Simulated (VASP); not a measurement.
## Band-edge properties of SnMo

Aim: the gap of SnMo, the masses at its band edges and their response to strain. The cell is generated by rule, not measured, and may not be a known phase.

Main program and level: VASP 6.6.1; LDA; plane waves and PAW (Mo_sv, Sn_d), in the first sound run; inputs show where later runs differ.

The structure was built from a prototype and need not be the compound's stable phase.

## Step 1: The starting structure

Symmetry: Fm-3m, No. 225, cubic system. The conventional cell has a = 5.900 Å, b = 5.900 Å, c = 5.900 Å, α = 90.00°, β = 90.00°, γ = 90.00°. Nearest to Mo lie 6 Sn at 2.95 Å. Sn has 6 Mo at 2.95 Å nearest. Farther neighbours are not listed.

As a file:

```
Mo Sn
1.0
     0.00000    2.95000    2.95000
     2.95000    0.00000    2.95000
     2.95000    2.95000    0.00000
Mo Sn
1 1
Direct
  0.00000 0.00000 0.00000
  0.50000 0.50000 0.50000
```

## Step 2: Relaxation of the atoms

The cell is kept as given; the atoms are relaxed first, so that no residual force shifts the band edges.

File INCAR:

```
SYSTEM = SnMo
PREC = Accurate
ENCUT = 400
EDIFF = 1E-06
NELM = 100
ISMEAR = 0
SIGMA = 0.02
LREAL = .FALSE.
ALGO = Normal
GGA = CA
NBANDS = 20
LASPH = .TRUE.
LORBIT = 11
LWAVE = .FALSE.
LCHARG = .FALSE.
KPAR = 4
IBRION = 2
NSW = 40
ISIF = 2
EDIFFG = -0.005
```

File POSCAR:

```
SnMo
1.0
    0.0000000000      2.9500000000      2.9500000000
    2.9500000000      0.0000000000      2.9500000000
    2.9500000000      2.9500000000      0.0000000000
Mo Sn
1 1
Direct
    0.0000000000      0.0000000000      0.0000000000
    0.5000000000      0.5000000000      0.5000000000
```

File KPOINTS:

```
Automatic mesh
0
Gamma
8 8 8
0 0 0
```

The projector-augmented-wave data sets are Mo_sv and Sn_d (LDA family, release 64).

Run with:

```console
$ mpirun -np 4 vasp_std
```

Log:

```text
[banner, memory and clock lines left out]
running    4 mpi-ranks, on    1 nodes
 distrk:  each k-point on    1 cores,    4 groups
 distr:  one band on    1 cores,    1 groups

 POSCAR found type information on POSCAR MoSn
 POSCAR found :  2 types and       2 ions
 LDA part: xc-table for (Slater(with rela. corr.)+CA(PZ))
 , standard interpolation
 POSCAR, INCAR and KPOINTS ok, starting setup
 FFT: planning ... GRIDC
 FFT: planning ... GRID_SOFT
 FFT: planning ... GRID
 WAVECAR not read
 entering main loop
       N       E                     dE             d eps       ncg     rms          rms(c)
DAV:   1     0.232673187270E+03    0.23267E+03   -0.12732E+04  1220   0.159E+03
DAV:   2     0.215757649696E+01   -0.23052E+03   -0.22525E+03  1192   0.448E+02
DAV:   3    -0.143253576940E+02   -0.16483E+02   -0.15972E+02  1336   0.109E+02
DAV:   4    -0.147711839042E+02   -0.44583E+00   -0.44312E+00  1304   0.188E+01
DAV:   5    -0.147822186211E+02   -0.11035E-01   -0.11032E-01  1356   0.316E+00    0.745E+00
DAV:   6    -0.141670141499E+02    0.61520E+00   -0.67612E+00  1228   0.136E+01    0.332E+00
DAV:   7    -0.139204212521E+02    0.24659E+00   -0.11395E+00  1268   0.802E+00    0.134E+00
DAV:   8    -0.139115626038E+02    0.88586E-02   -0.52129E-02  1332   0.196E+00    0.306E-01
DAV:   9    -0.139110739628E+02    0.48864E-03   -0.18175E-03  1276   0.376E-01    0.103E-01
DAV:  10    -0.139109424177E+02    0.13155E-03   -0.45829E-04  1440   0.266E-01    0.278E-02
DAV:  11    -0.139109424989E+02   -0.81233E-07   -0.13434E-05  1292   0.347E-02    0.891E-03
DAV:  12    -0.139109423415E+02    0.15739E-06   -0.10657E-06   748   0.772E-03
   1 F= -.13910942E+02 E0= -.13910339E+02  d E =-.139109E+02
 curvature:   0.00 expect dE= 0.000E+00 dE for cont linesearch  0.000E+00
 trial: gam= 0.00000 g(F)=  0.512E-60 g(S)=  0.000E+00 ort = 0.000E+00 (trialstep = 0.100E+01)
 search vector abs. value=  0.100E-09
 reached required accuracy - stopping structural energy minimisation
```

Elapsed: 6.6 s, on 4 MPI ranks of Intel Xeon Platinum 8259CL at 2.50GHz (Skylake/Cascade Lake), shared host; peak memory 0.56 GiB.

Lines that name or quote the potential files are left out of all logs, and their timing lines are given in words.

OUTCAR, selected parts (step 2):

```text
ion  position               nearest neighbor table
   1  0.000  0.000  0.000-   2 2.95   2 2.95   2 2.95   2 2.95   2 2.95   2 2.95
   2  0.500  0.500  0.500-   1 2.95   1 2.95   1 2.95   1 2.95   1 2.95   1 2.95

  LATTYP: Found a face centered cubic cell.
 ALAT       =     5.9000000000

 Subroutine GETGRP returns: Found 48 space group operations
 (whereof 48 operations were pure point group operations)

The static configuration has the point symmetry O_h .

 Found     29 irreducible k-points:

   k-points           NKPTS =     29   k-points in BZ     NKDIM =     29   number of bands    NBANDS=     20

   dimension x,y,z NGX =    28 NGY =   28 NGZ =   28
   dimension x,y,z NGXF=    56 NGYF=   56 NGZF=   56

   ENCUT  =  400.0 eV  29.40 Ry    5.42 a.u.   6.80  6.80  6.80*2*pi/ulx,y,z

   NELECT =      28.0000    total number of electrons

 k-points in reciprocal lattice and weights: Automatic mesh
   0.00000000  0.00000000  0.00000000       0.002
   0.12500000  0.00000000  0.00000000       0.016
   0.25000000  0.00000000  0.00000000       0.016
   0.37500000  0.00000000  0.00000000       0.016
   0.50000000  0.00000000  0.00000000       0.008
   0.12500000  0.12500000  0.00000000       0.012
   0.25000000  0.12500000  0.00000000       0.047
   0.37500000  0.12500000  0.00000000       0.047
   0.50000000  0.12500000  0.00000000       0.047
[...]
-0.37500000  0.50000000  0.12500000       0.023
  -0.25000000  0.50000000  0.25000000       0.012

 average (electrostatic) potential at core
       1 -74.8213       2 -99.2484

 E-fermi :   7.0259

 k-point     1 :       0.0000    0.0000    0.0000
  band No.  band energies     occupation
    ...
     11       6.2265      2.00000
     12       6.2265      2.00000
     13       6.2265      2.00000
     14       6.5430      2.00000
     15       6.5430      2.00000
     16       9.6391      0.00000
     17       9.6391      0.00000
     18       9.6391      0.00000
     19      13.2947      0.00000
     20      14.6759      0.00000

 k-point     2 :       0.1250    0.0000    0.0000
  band No.  band energies     occupation
    ...
     11       5.9266      2.00000
     12       6.0842      2.00000
     13       6.0842      2.00000
     14       6.4144      2.00000
     15       6.4144      2.00000
     16       8.7994      0.00000
     17      10.1850      0.00000
     18      10.1850      0.00000
     19      14.1237      0.00000
     20      14.8178      0.00000

 k-point     3 :       0.2500    0.0000    0.0000
  band No.  band energies     occupation
    ...
     11       4.8873      2.00000
     12       5.4747      2.00000
     13       5.4747      2.00000
     14       6.6499      2.00000
     15       6.6499      2.00000
     16       7.9274      0.00000
     17      11.2871      0.00000
     18      11.2871      0.00000
     19      13.2830      0.00000
     20      15.5278      0.00000

  Total       -6.5541421     -6.5541421     -6.5541421     -0.0000000     -0.0000000      0.0000000
  in kB     -204.5174596   -204.5174596   -204.5174596     -0.0000000     -0.0000000      0.0000000
  external PRESSURE =    -204.5174596 kB  Pullay stress =       0.0000000 kB

  energy-cutoff  :      400.00
  volume of cell :       51.34
      direct lattice vectors                 reciprocal lattice vectors
     0.000000000  2.950000000  2.950000000    -0.169491525  0.169491525  0.169491525
     2.950000000  0.000000000  2.950000000     0.169491525 -0.169491525  0.169491525
     2.950000000  2.950000000  0.000000000     0.169491525  0.169491525 -0.169491525

 POSITION                                       TOTAL-FORCE (eV/Angst)
 -----------------------------------------------------------------------------------
      0.00000      0.00000      0.00000         0.000000      0.000000      0.000000
      2.95000      2.95000      2.95000        -0.000000     -0.000000     -0.000000
 -----------------------------------------------------------------------------------
    total drift:                                0.000000      0.000000      0.000000

  FREE ENERGIE OF THE ION-ELECTRON SYSTEM (eV)
  ---------------------------------------------------
  free  energy   TOTEN  =       -13.9109423415 eV

  energy  without entropy=      -13.9097355416  energy(sigma->0) =      -13.91033894

 reached required accuracy - stopping structural energy minimisation

 total charge
# of ion       s       p       d       tot
------------------------------------------
    1        2.197   6.046   3.884  12.127
    2        1.157   1.163   9.983  12.303
--------------------------------------------------
tot          3.354   7.210  13.866  24.430

[... 3 further parts left out ...]
```

The k-mesh is coarse for a metal. The run keeps the 48 symmetry operations of its start, so it cannot find a distortion of lower symmetry.

The forces vanish from the start, and no atom moves.

Numbers from this step:

* SCF cycles: 12
* electrons: 28
* bands: 20
* irreducible k-points: 29
* symmetry operations: 48
* free energy (TOTEN): -13.91 eV
* energy at zero smearing: -13.91 eV
* Fermi energy: 7.026 eV
* pressure: -20.45 GPa
* metallic: yes

## Step 3: Bands on a dense mesh

A dense even mesh and a path are solved together, since either alone can miss a band edge.

Changes to INCAR since step 2:

```diff
@@ -10,3 +10,3 @@
 GGA = CA
-NBANDS = 20
+NBANDS = 26
 LASPH = .TRUE.
@@ -16,5 +16,2 @@
 KPAR = 4
-IBRION = 2
-NSW = 40
 ISIF = 2
-EDIFFG = -0.005
```

POSCAR is that of step 2.

File KPOINTS:

```
Automatic mesh
0
Gamma
12 12 12
0 0 0
```

File KPOINTS_OPT:

```
Line mode
24
Line-mode
Reciprocal
  0.00000000   0.00000000   0.00000000 GAMMA
  0.50000000   0.00000000   0.50000000 X

  0.50000000   0.00000000   0.50000000 X
  0.50000000   0.25000000   0.75000000 W

  0.50000000   0.25000000   0.75000000 W
  0.37500000   0.37500000   0.75000000 K

  0.37500000   0.37500000   0.75000000 K
  0.00000000   0.00000000   0.00000000 GAMMA

  0.00000000   0.00000000   0.00000000 GAMMA
  0.50000000   0.50000000   0.50000000 L

  0.50000000   0.50000000   0.50000000 L
  0.62500000   0.25000000   0.62500000 U

  0.62500000   0.25000000   0.62500000 U
  0.50000000   0.25000000   0.75000000 W

  0.50000000   0.25000000   0.75000000 W
  0.50000000   0.50000000   0.50000000 L

  0.50000000   0.50000000   0.50000000 L
  0.37500000   0.37500000   0.75000000 K

  0.62500000   0.25000000   0.62500000 U
  0.50000000   0.00000000   0.50000000 X
```

Run with:

```console
$ mpirun -np 4 vasp_std
```

Log:

```text
[... set-up lines as in an earlier step ...]
 entering main loop
       N       E                     dE             d eps       ncg     rms          rms(c)
DAV:   1     0.237320662796E+03    0.23732E+03   -0.11834E+04  4010   0.124E+03
DAV:   2     0.335483047734E+01   -0.23397E+03   -0.22365E+03  3888   0.371E+02
DAV:   3    -0.143667508710E+02   -0.17722E+02   -0.17365E+02  4368   0.908E+01
DAV:   4    -0.147828370182E+02   -0.41609E+00   -0.41563E+00  4238   0.144E+01
DAV:   5    -0.147917015342E+02   -0.88645E-02   -0.88636E-02  4544   0.225E+00    0.742E+00
DAV:   6    -0.141578064643E+02    0.63390E+00   -0.43052E+00  3960   0.103E+01    0.319E+00
DAV:   7    -0.139248015233E+02    0.23300E+00   -0.80429E-01  4124   0.597E+00    0.127E+00
DAV:   8    -0.139140472662E+02    0.10754E-01   -0.35948E-02  4456   0.131E+00    0.332E-01
DAV:   9    -0.139129420346E+02    0.11052E-02   -0.25936E-03  4536   0.373E-01    0.817E-02
DAV:  10    -0.139128604662E+02    0.81568E-04   -0.27682E-04  4718   0.181E-01    0.353E-02
DAV:  11    -0.139128592557E+02    0.12105E-05   -0.72895E-06  5148   0.232E-02    0.178E-02
DAV:  12    -0.139128591523E+02    0.10343E-06   -0.10679E-06  3018   0.753E-03
   1 F= -.13912859E+02 E0= -.13912125E+02  d E =-.146801E-02
 Start KPOINTS_OPT (optional k-point list driver)
k-point batch [1-72\240]
       N       E                     dE             ncg
DAV:   1    -0.883631599195E+04   -0.60856E+05     3992
DAV:   2    -0.253973961407E+05   -0.16561E+05     3804
DAV:   3    -0.266139747449E+05   -0.12166E+04     4622
DAV:   4    -0.266427784927E+05   -0.28804E+02     4278
DAV:   5    -0.266434096387E+05   -0.63115E+00     4574
DAV:   6    -0.266434365555E+05   -0.26917E-01     4638
DAV:   7    -0.266434378367E+05   -0.12812E-02     5158
DAV:   8    -0.266434378600E+05   -0.23273E-04     3628
DAV:   9    -0.266434378606E+05   -0.65977E-06     2712
[...]
k-point batch [217-240\240]
       N       E                     dE             ncg
DAV:   1     0.351817376104E+05   -0.24030E+05     1334
DAV:   2     0.296628093959E+05   -0.55189E+04     1268
DAV:   3     0.292509754049E+05   -0.41183E+03     1620
DAV:   4     0.292414822921E+05   -0.94931E+01     1360
DAV:   5     0.292412645438E+05   -0.21775E+00     1578
DAV:   6     0.292412566965E+05   -0.78473E-02     1470
DAV:   7     0.292412562977E+05   -0.39878E-03     1806
DAV:   8     0.292412562922E+05   -0.54736E-05     1126
DAV:   9     0.292412562921E+05   -0.10700E-06      808
```

It took 41 s on 4 MPI ranks; peak memory 0.83 GiB; 2.4 min of CPU time.

Parts of OUTCAR (step 3):

```text
The static configuration has the point symmetry O_h .

 Found     72 irreducible k-points:

   k-points           NKPTS =     72   k-points in BZ     NKDIM =     72   number of bands    NBANDS=     26

   NELECT =      28.0000    total number of electrons

 E-fermi :   6.9976

 k-point     1 :       0.0000    0.0000    0.0000
  band No.  band energies     occupation
    ...
     11       6.2118      2.00000
     12       6.2118      2.00000
     13       6.2118      2.00000
     14       6.5225      2.00000
     15       6.5225      2.00000
     16       9.6391      0.00000
     17       9.6391      0.00000
     18       9.6391      0.00000
     19      13.2937      0.00000
     20      14.6807      0.00000
    ...

 k-point     2 :       0.0833    0.0000    0.0000
  band No.  band energies     occupation
    ...
     11       6.0855      2.00000
     12       6.1913      2.00000
     13       6.1913      2.00000
     14       6.4068      2.00000
     15       6.4068      2.00000
     16       9.1878      0.00000
     17       9.8992      0.00000
     18       9.8992      0.00000
     19      13.8053      0.00000
     20      14.7099      0.00000
    ...

  Total       -6.5556152     -6.5556152     -6.5556152     -0.0000000      0.0000000     -0.0000000
  in kB     -204.5634274   -204.5634274   -204.5634274     -0.0000000      0.0000000     -0.0000000
  external PRESSURE =    -204.5634274 kB  Pullay stress =       0.0000000 kB

 POSITION                                       TOTAL-FORCE (eV/Angst)
 -----------------------------------------------------------------------------------
      0.00000      0.00000      0.00000         0.000000      0.000000     -0.000000
      2.95000      2.95000      2.95000        -0.000000     -0.000000      0.000000
 -----------------------------------------------------------------------------------
    total drift:                                0.000000      0.000000      0.000000

  FREE ENERGIE OF THE ION-ELECTRON SYSTEM (eV)
  ---------------------------------------------------
  free  energy   TOTEN  =       -13.9128591523 eV

  energy  without entropy=      -13.9113911449  energy(sigma->0) =      -13.91212515

 total charge
# of ion       s       p       d       tot
------------------------------------------
    1        2.201   6.047   3.874  12.122
    2        1.157   1.165   9.982  12.304
--------------------------------------------------
tot          3.357   7.211  13.857  24.425

[... 6 parts as in an earlier step ...]

[... 6 further parts left out ...]
```

Numbers from this step:

```yaml
bands: 26
irreducible_k_points: 72
fermi_energy: 6.998 eV
pressure: -20.46 GPa
```

Electronic bands along the path, in eV, zero at the Fermi level; # counts the bands kept:

```
          point     #1     #2     #3     #4     #5     #6    #7    #8
              Γ  -9.07  -0.79  -0.79  -0.79  -0.48  -0.48  2.64  2.64
0.52 of the way  -8.04  -2.59  -1.29  -0.77  -0.77  -0.26  2.13  2.13
              X  -7.12  -2.73  -1.65  -0.05   0.19   0.19  0.40  0.40
0.52 of the way  -6.97  -2.66  -1.98  -1.59   0.40   0.46  0.51  0.74
              W  -6.81  -2.41  -2.41  -2.31   0.40   0.63  0.63  0.80
0.52 of the way  -6.85  -2.64  -2.55  -1.80   0.08   0.28  0.75  1.22
              K  -6.87  -2.74  -2.59  -1.50  -0.26   0.22  0.81  1.32
0.52 of the way  -8.03  -2.41  -1.75  -1.66  -0.46  -0.05  1.40  2.33
              Γ  -9.07  -0.79  -0.79  -0.79  -0.48  -0.48  2.64  2.64
0.48 of the way  -8.35  -2.00  -1.49  -1.49  -0.39  -0.39  0.97  4.18
              L  -6.84  -4.37  -2.17  -2.17   0.08   0.08  0.62  4.73
0.48 of the way  -6.83  -3.92  -2.25  -1.99   0.04   0.09  0.55  3.16
              U  -6.87  -2.74  -2.59  -1.50  -0.26   0.22  0.81  1.32
0.48 of the way  -6.85  -2.64  -2.55  -1.80   0.08   0.28  0.75  1.22
              W  -6.81  -2.41  -2.41  -2.31   0.40   0.63  0.63  0.80
0.48 of the way  -6.82  -3.68  -2.27  -1.95   0.05   0.15  0.51  2.91
              L  -6.84  -4.37  -2.17  -2.17   0.08   0.08  0.62  4.73
0.48 of the way  -6.83  -3.92  -2.25  -1.99   0.04   0.09  0.55  3.16
              K  -6.87  -2.74  -2.59  -1.50  -0.26   0.22  0.81  1.32
      jump to U  -6.87  -2.74  -2.59  -1.50  -0.26   0.22  0.81  1.32
0.48 of the way  -7.04  -2.70  -1.93  -0.87  -0.22   0.35  0.52  1.24
              X  -7.12  -2.73  -1.65  -0.05   0.19   0.19  0.40  0.40
```

Of the projections kept (Mo, Sn), the largest for each band there; the rest of the weight can lie on other orbitals:

```
point       #1       #2       #3       #4       #5       #6       #7       #8
    Γ  Sn 0.84  Mo 0.97  Mo 0.97  Mo 0.97  Mo 0.94  Mo 0.94  Sn 0.93  Sn 0.93
    X  Sn 0.80  Sn 0.81  Mo 0.94  Mo 0.95  Sn 0.86  Sn 0.86  Mo 1.00  Mo 1.00
    W  Sn 0.83  Mo 0.54  Mo 0.54  Mo 0.63  Mo 1.00  Mo 0.82  Mo 0.82  Mo 0.89
    K  Sn 0.83  Mo 0.58  Sn 0.60  Mo 0.72  Mo 0.85  Mo 1.00  Mo 0.93  Mo 0.89
    Γ  Sn 0.84  Mo 0.97  Mo 0.97  Mo 0.97  Mo 0.94  Mo 0.94  Sn 0.93  Sn 0.93
    L  Sn 0.95  Mo 0.52  Mo 0.75  Mo 0.75  Mo 0.99  Mo 0.99  Mo 0.95  Sn 0.84
```

At -20.5 GPa the cell is away from the equilibrium volume of this level: left free, it would shrink.

(Part 1 of 3 ends here.)

[Lines on the potential files, build, host, timing and source positions are cut from VASP's logs without a mark.]

[Logs are printed without paths, hosts, clocks, repeated set-up lines and the standing remarks that a program may print on its own settings, such as how far it seeks lower states.]

[Hosts, paths, dates, database ids (printed as entryN), source tags and the programs' standing remarks are cut or masked in the printed files.]

[In band tables of VASP the shares of atoms and orbitals are scaled to a sum of 1 inside the atoms' spheres.]
